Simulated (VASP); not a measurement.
Consider the following.

```xyz
3
Lattice="0.0000 2.3100 2.3100 2.3100 0.0000 2.3100 2.3100 2.3100 0.0000" Properties=species:S:1:pos:R:3 pbc="T T T"
Li     1.1550     1.1550     1.1550
Li     3.4650     3.4650     3.4650
O      0.0000     0.0000     0.0000
```

Method: PBE GGA, VASP's PBE PAW potentials (set 64) (plane waves; VASP). Run with 600 eV cut-off, 8×8×8 Γ-centred mesh, Gaussian smearing of 0.050 eV, potentials Li_sv O.

Stress in GPa, positive for a compressed cell; the cube axes lie along x, y and z, and the ions stay on their sites.

```csv
strain,σxx,σyy,σzz
none,0.00,0.00,0.00
"εxx = +0.5 %, εyy = +0.5 %, εzz = +0.5 %",-1.19,-1.19,-1.19
"εxx = +1.0 %, εyy = +1.0 %, εzz = +1.0 %",-2.31,-2.31,-2.31
εyy = +1.5 %,-0.27,-3.02,-0.27
"εxx = +2.0 %, εyy = +2.0 %, εzz = +2.0 %",-4.33,-4.33,-4.33
```

Problem. Fit C11 and C12 to these rows, and predict the stress for εxx = -4.0 %, εyy = -4.0 %, εzz = -4.0 %.

Solution. Least squares on Δσ_i = −C11 ε_i − C12 (ε_j + ε_k) over all components shown gives C11 = 196 GPa and C12 = 13 GPa, and so σxx, σyy, σzz = 8.84, 8.84, 8.84 GPa. The run gave 12.79, 12.79, 12.79 GPa; the difference holds the non-linear terms and numerical noise.

Left out are shears, moved atoms, failed runs and, from the fit, strains over 2.5 %.

The compound is Li2O in the antifluorite structure. The unstrained cell is free of stress at this level, so it sits at its PBE equilibrium volume.
